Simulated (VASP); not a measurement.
# LaGaO3 (Pm-3m) in VASP: single point with PBEsol

Aim: the single point of LaGaO3 with PBEsol.

Program: VASP 6.6.1. These are calculated values, not measurements. Logs are shortened: lines on timing, memory, paths and dates and some standing lists are left out, and cuts for length are marked.

## (1) The cell of the first run

Symmetry: Pm-3m, No. 221, cubic system. Conventional cell: a = 3.852 Å, b = 3.852 Å, c = 3.852 Å, α = 90.00°, β = 90.00°, γ = 90.00°. La (site symmetry m-3m) has 12 O at 2.72 Å and 8 Ga at 3.34 Å within 3.6 Å. Ga (site symmetry m-3m) has 6 O at 1.93 Å within 2.6 Å. Within 2.6 Å of O (site symmetry 4/mmm) lie 2 Ga at 1.93 Å.

## (2) Single point, PBEsol

INCAR

```
PREC = Accurate
ENCUT = 600
EDIFF = 1E-6
ISMEAR = 0
SIGMA = 0.02
LREAL = False
LASPH = True
NELM = 200
ALGO = Normal
ISIF = 2
LWAVE = False
LCHARG = False
GGA = PS
NBANDS = 29
GGA_COMPAT = False
LMAXMIX = 6
```

KPOINTS

```
regular mesh
0
Gamma
  6 6 6
```

POSCAR

```
LaGaO3
1.0
    3.8515372907      0.0000000000      0.0000000000
    0.0000000000      3.8515372907      0.0000000000
    0.0000000000      0.0000000000      3.8515372907
La Ga O
1 1 3
Direct
    0.0000000000      0.0000000000      0.0000000000
    0.5000000000      0.5000000000      0.5000000000
    0.5000000000      0.5000000000      0.0000000000
    0.0000000000      0.5000000000      0.5000000000
    0.5000000000      0.0000000000      0.5000000000
```

Potentials or basis: VASP PAW PBE potentials, release 64 (La, Ga_d, O).

Launch:

```
$ cat potpaw_PBE.64/La/POTCAR potpaw_PBE.64/Ga_d/POTCAR potpaw_PBE.64/O/POTCAR > POTCAR
$ mpirun -np 1 vasp_std > vasp.out
```

OUTCAR:

```text
PREC = Accurate
   ENCUT = 600
   EDIFF = 1E-6
   ISMEAR = 0
   LREAL = False
   LASPH = True
   NELM = 200
   ISIF = 2
   GGA = PS

 ion  position               nearest neighbor table
   1  0.000  0.000  0.000-   3 2.72   4 2.72   5 2.72   4 2.72   5 2.72   3 2.72   4 2.72   4 2.72
                             3 2.72   5 2.72   5 2.72   3 2.72
   2  0.500  0.500  0.500-   3 1.93   4 1.93   5 1.93   3 1.93   5 1.93   4 1.93
   3  0.500  0.500  0.000-   2 1.93   2 1.93   1 2.72   1 2.72   1 2.72   1 2.72
   4  0.000  0.500  0.500-   2 1.93   2 1.93   1 2.72   1 2.72   1 2.72   1 2.72
   5  0.500  0.000  0.500-   2 1.93   2 1.93   1 2.72   1 2.72   1 2.72   1 2.72

  LATTYP: Found a simple cubic cell.
 ALAT       =     3.8515372907

  Lattice vectors:

 A1 = (   3.8515372907,   0.0000000000,   0.0000000000)
 A2 = (   0.0000000000,   3.8515372907,   0.0000000000)
 A3 = (   0.0000000000,   0.0000000000,   3.8515372907)

Analysis of symmetry for initial positions (statically):
=====================================================================
 Subroutine PRICEL returns:
 Original cell was already a primitive cell.

 Routine SETGRP: Setting up the symmetry group for a
 simple cubic supercell.

 Subroutine GETGRP returns: Found 48 space group operations
 (whereof 48 operations were pure point group operations)
 out of a pool of 48 trial point group operations.

The static configuration has the point symmetry O_h .

Analysis of symmetry for dynamics (positions and initial velocities):
=====================================================================
 Subroutine PRICEL returns:
 Original cell was already a primitive cell.

 Routine SETGRP: Setting up the symmetry group for a
 simple cubic supercell.

 Subroutine GETGRP returns: Found 48 space group operations
 (whereof 48 operations were pure point group operations)
 out of a pool of 48 trial point group operations.

The dynamic configuration has the point symmetry O_h .

 Subroutine INISYM returns: Found 48 space group operations
 (whereof 48 operations are pure point group operations),
 and found     1 'primitive' translations

----------------------------------------------------------------------------------------

                                     Primitive cell

  volume of cell :      57.1350

  direct lattice vectors                    reciprocal lattice vectors
     3.851537291  0.000000000  0.000000000     0.259636588  0.000000000  0.000000000
     0.000000000  3.851537291  0.000000000     0.000000000  0.259636588  0.000000000
     0.000000000  0.000000000  3.851537291     0.000000000  0.000000000  0.259636588

  length of vectors
     3.851537291  3.851537291  3.851537291     0.259636588  0.259636588  0.259636588

  position of ions in fractional coordinates (direct lattice)
     0.000000000  0.000000000  0.000000000
     0.500000000  0.500000000  0.500000000
     0.500000000  0.500000000  0.000000000
     0.000000000  0.500000000  0.500000000
     0.500000000  0.000000000  0.500000000

  ion indices of the primitive-cell ions
   primitive index   ion index
                 1           1
                 2           2
                 3           3
                 4           4
                 5           5

----------------------------------------------------------------------------------------

 KPOINTS: regular mesh

Automatic generation of k-mesh.
 Grid dimensions read from file:
 generate k-points for:    6    6    6

 Generating k-lattice:

  Cartesian coordinates                     Fractional coordinates (reciprocal lattice)
     0.043272765  0.000000000  0.000000000     0.166666667  0.000000000  0.000000000
     0.000000000  0.043272765  0.000000000     0.000000000  0.166666667  0.000000000
     0.000000000  0.000000000  0.043272765     0.000000000  0.000000000  0.166666667

  Length of vectors
     0.043272765  0.043272765  0.043272765

  Shift w.r.t. Gamma in fractional coordinates (k-lattice)
     0.000000000  0.000000000  0.000000000

 Subroutine IBZKPT returns following result:
 ===========================================

 Found     20 irreducible k-points:

 Following reciprocal coordinates:
            Coordinates               Weight
  0.000000  0.000000  0.000000      1.000000
  0.166667  0.000000  0.000000      6.000000
  0.333333  0.000000  0.000000      6.000000
  0.500000  0.000000  0.000000      3.000000
  0.166667  0.166667  0.000000     12.000000
  0.333333  0.166667  0.000000     24.000000
[... 12 lines left out ...]
  0.500000  0.500000  0.333333      6.000000
  0.500000  0.500000  0.500000      1.000000
   k-points           NKPTS =     20   k-points in BZ     NKDIM =     20   number of bands    NBANDS=     29
   number of dos      NEDOS =    301   number of ions     NIONS =      5
   total plane-waves  NPLWV =  32768
   dimension x,y,z NGX =    32 NGY =   32 NGZ =   32
   dimension x,y,z NGXF=    64 NGYF=   64 NGZF=   64
   ions per type =               1   1   3
   NGX,Y,Z   is equivalent  to a cutoff of  13.81, 13.81, 13.81 a.u.
   NGXF,Y,Z  is equivalent  to a cutoff of  27.62, 27.62, 27.62 a.u.
 SYSTEM =  unknown system
   PREC   = accura    normal or accurate (medium, high low for compatibility)
   ISTART =      0    job   : 0-new  1-cont  2-samecut
   ICHARG =      2    charge: 1-file 2-atom 10-const
   ISPIN  =      1    spin polarized calculation?
   LNONCOLLINEAR =      F non collinear calculations
   LSORBIT =      F    spin-orbit coupling
   LASPH  =      T    aspherical Exc in radial PAW
   ENCUT  =  600.0 eV  44.10 Ry    6.64 a.u.   7.69  7.69  7.69*2*pi/ulx,y,z
   NELM   =    200;   NELMIN=  2; NELMDL= -5     # of ELM steps
   EDIFF  = 0.1E-05   stopping-criterion for ELM
   LREAL  =      F    real-space projection
   EDIFFG = 0.1E-04   stopping-criterion for IOM
   NSW    =      0    number of steps for IOM
   IBRION =     -1    ionic relax: 0-MD 1-quasi-New 2-CG
   NFREE  =      0    steps in history (QN), initial steepest desc. (CG)
   ISIF   =      2    stress and relaxation
   ISYM   =      2    0-nonsym 1-usesym 2-fastsym
   POTIM  = 0.5000    time-step for ionic-motion
   TEBEG  =    0.0;   TEEND  =   0.0 temperature during run
   PSTRESS=    0.0 pullay stress
   NELECT =      42.0000    total number of electrons
   NUPDOWN=      -1.0000    fix difference up-down
   EMIN   =  10.00;   EMAX   =-10.00  energy-range for DOS
   EFERMI =   0.00;   METHOD = LEGACY
   ISMEAR =     0;   SIGMA  =   0.02  broadening in eV -4-tet -1-fermi 0-gaus
   EFERMI_NEDOS =   21; number of points for ismear=-14 and -15
   IALGO  =     38    algorithm
   IMIX   =      4    mixing-type and parameters
     AMIX     =   0.40;   BMIX     =  1.00
     AMIX_MAG =   1.60;   BMIX_MAG =  1.00
  volume/ion in A,a.u.               =      11.43        77.11
  Fermi-wavevector in a.u.,A,eV,Ry     =   1.477488  2.792047 29.701101  2.182969
  Thomas-Fermi vector in A             =   2.591885
   LORBIT       =      0    0 simple, 1 ext, 2 COOP (PROOUT), +10 PAW based schemes
   GGA     = PS    functional components
   LHFCALC =     F    Hartree Fock is set to
   AEXX    =    0.0000 exact exchange contribution
   IVDW    =     0    specifies the selected vdW correction
   LEPSILON=     F    determine dielectric tensor
   LRPA    =     F    only Hartree local field effects (RPA)
 non-spin polarized calculation
 Gauss-broadening in eV      SIGMA  =   0.02
  energy-cutoff  :      600.00
  volume of cell :       57.14
 maximum number of plane-waves:      1935
 NGX is ok and might be reduce to    32
   NGX = 15   NGY = 15   NGZ = 15

 number of electron      42.0000009 magnetization

 Free energy of the ion-electron system (eV)
  ---------------------------------------------------
  ext. energy  EPLUGINS =         0.00000000
  ---------------------------------------------------
  free energy    TOTEN  =       -37.91371203 eV

  energy without entropy =      -37.91371203  energy(sigma->0) =      -37.91371203

 E-fermi :   7.3036     XC(G=0): -12.2520

 val. band max:        7.1650374545   @ k =   0.5000   0.5000   0.5000
 cond. band min:      10.4916216468   @ k =   0.0000   0.0000   0.0000
 fundamental gap:      3.3265841923
 Fermi energy:         7.3035813960

 k-point     1 :       0.0000    0.0000    0.0000
  band No.  band energies     occupation
      1     -23.3870      2.00000
      2     -10.9589      2.00000
      3      -9.4197      2.00000
      4      -9.4197      2.00000
      5      -6.9471      2.00000
      6      -6.9471      2.00000
[... 21 lines left out ...]
     28      11.8571      0.00000
     29      12.0655      0.00000

 k-point     2 :       0.1667    0.0000    0.0000
  band No.  band energies     occupation
      1     -23.3680      2.00000
      2     -11.0112      2.00000
      3      -9.5205      2.00000
      4      -9.4076      2.00000
      5      -6.9185      2.00000
      6      -6.9185      2.00000
[... 21 lines left out ...]
     28      11.9831      0.00000
     29      11.9836      0.00000

 k-point     3 :       0.3333    0.0000    0.0000
  band No.  band energies     occupation
      1     -23.3295      2.00000
      2     -11.1917      2.00000
      3      -9.5317      2.00000
      4      -9.3833      2.00000
      5      -6.8606      2.00000
      6      -6.8606      2.00000
[... 21 lines left out ...]
     28      11.9453      0.00000
     29      12.6708      0.00000

 k-point     4 :       0.5000    0.0000    0.0000
  band No.  band energies     occupation
      1     -23.3100      2.00000
      2     -11.3066      2.00000
      3      -9.4670      2.00000
      4      -9.3710      2.00000
      5      -6.8315      2.00000
      6      -6.8315      2.00000
[... 469 lines left out ...]
     28      11.9663      0.00000
     29      13.2885      0.00000

 k-point    19 :       0.5000    0.5000    0.3333
  band No.  band energies     occupation
      1     -23.2042      2.00000
      2      -9.6994      2.00000
      3      -9.6994      2.00000
      4      -9.6564      2.00000
      5      -7.3483      2.00000
      6      -7.2294      2.00000
[... 21 lines left out ...]
     28      11.9134      0.00000
     29      12.7654      0.00000

 k-point    20 :       0.5000    0.5000    0.5000
  band No.  band energies     occupation
      1     -23.1903      2.00000
      2      -9.4971      2.00000
      3      -9.4971      2.00000
      4      -9.4971      2.00000
      5      -7.5425      2.00000
      6      -7.5425      2.00000
[... 21 lines left out ...]
     28      12.0008      0.00000
     29      12.3596      0.00000

------------------------ aborting loop because EDIFF is reached ----------------------------------------

  FORCE on cell =-STRESS in cart. coord.  units (eV):
  Direction    XX          YY          ZZ          XY          YZ          ZX
  --------------------------------------------------------------------------------------
  -------------------------------------------------------------------------------------
  Total        0.7465810      0.7465810      0.7465810     -0.0000000      0.0000000      0.0000000
  in kB       20.9355895     20.9355895     20.9355895     -0.0000000      0.0000000      0.0000000
  external PRESSURE =      20.9355895 kB  Pullay stress =       0.0000000 kB

 VOLUME and BASIS-vectors are now :
 -----------------------------------------------------------------------------
  energy-cutoff  :      600.00
  volume of cell :       57.14
      direct lattice vectors                 reciprocal lattice vectors
     3.851537291  0.000000000  0.000000000     0.259636588  0.000000000  0.000000000
     0.000000000  3.851537291  0.000000000     0.000000000  0.259636588  0.000000000
     0.000000000  0.000000000  3.851537291     0.000000000  0.000000000  0.259636588

 POSITION                                       TOTAL-FORCE (eV/Angst)
 -----------------------------------------------------------------------------------
      0.00000      0.00000      0.00000         0.000000      0.000000      0.000000
      1.92577      1.92577      1.92577         0.000000      0.000000      0.000000
      1.92577      1.92577      0.00000         0.000000      0.000000      0.000000
      0.00000      1.92577      1.92577         0.000000      0.000000      0.000000
      1.92577      0.00000      1.92577         0.000000      0.000000      0.000000
 -----------------------------------------------------------------------------------
    total drift:                                0.000000     -0.000000     -0.000000

  FREE ENERGIE OF THE ION-ELECTRON SYSTEM (eV)
  ---------------------------------------------------
  free  energy   TOTEN  =       -37.9137120283 eV

  energy  without entropy=      -37.9137120283  energy(sigma->0) =      -37.91371203
```

Run time: 75 s. Hardware: 1 thread of Intel Xeon 8481C, shared host; peak memory 0.21 GiB.

What came out:

- Free energy: -37.9137 eV
- Pressure: 2.1 GPa
- Band gap on the k mesh: 3.33 eV (least direct gap 3.57 eV)

Caveat: the PAW data sets were made with another functional, which shifts forces and pressure a little; spin-orbit coupling is left out, which moves the levels of the heavy elements.
